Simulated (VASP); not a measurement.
Input:

```cif
data_B2N2
_chemical_formula_sum 'B2 N2'
_space_group_name_H-M_alt 'P 1'
_space_group_IT_number 1
_cell_length_a 2.51288
_cell_length_b 2.51288
_cell_length_c 7.64833
_cell_angle_alpha 90.000
_cell_angle_beta 90.000
_cell_angle_gamma 120.000
loop_
_space_group_symop_operation_xyz
  'x, y, z'
loop_
_atom_site_label
_atom_site_type_symbol
_atom_site_fract_x
_atom_site_fract_y
_atom_site_fract_z
_atom_site_occupancy
B1 B 0.33333 0.66667 0.25000 1
B2 B 0.66667 0.33333 0.75000 1
N1 N 0.66667 0.33333 0.25000 1
N2 N 0.33333 0.66667 0.75000 1
```

These are PBE GGA, VASP's PBE PAW potentials (set 64) (plane waves; VASP) values and carry that method's errors. Settings: 600 eV cut-off, 10×10×4 Γ-centred mesh, Gaussian smearing of 0.050 eV, potentials B N.

Without a dispersion term in the relaxation, distances and binding between the weakly bound layers, chains or molecules are unreliable, and so is what depends on them.

Each relaxation starts from this cell; other phases were not tried. The cell is not fully relaxed at zero pressure: about 0.19 GPa of compression remains along the soft c axis. The volume changes are therefore counted from this cell, and from PBE's own zero-pressure minimum, where the layers lie further apart, they would be larger.

The cell is relaxed at 1 GPa. What happens?

The volume per atom goes from 10.46 to 9.68 Å³ (-7.4 %), and the cell becomes a = b = 2.5096 Å, c = 7.1012 Å, α = β = 90.00°, γ = 120.00°, space group P6_3/mmc.

The cell is relaxed at 5 GPa. What happens?

The volume per atom goes from 10.46 to 8.56 Å³ (-18.2 %), and the cell becomes a = b = 2.5015 Å, c = 6.3155 Å, α = β = 90.00°, γ = 120.00°, space group P6_3/mmc.

Failed runs are left out, and for metals the shear rows, which the mesh's noise covers.

The compound is BN in the hex structure.
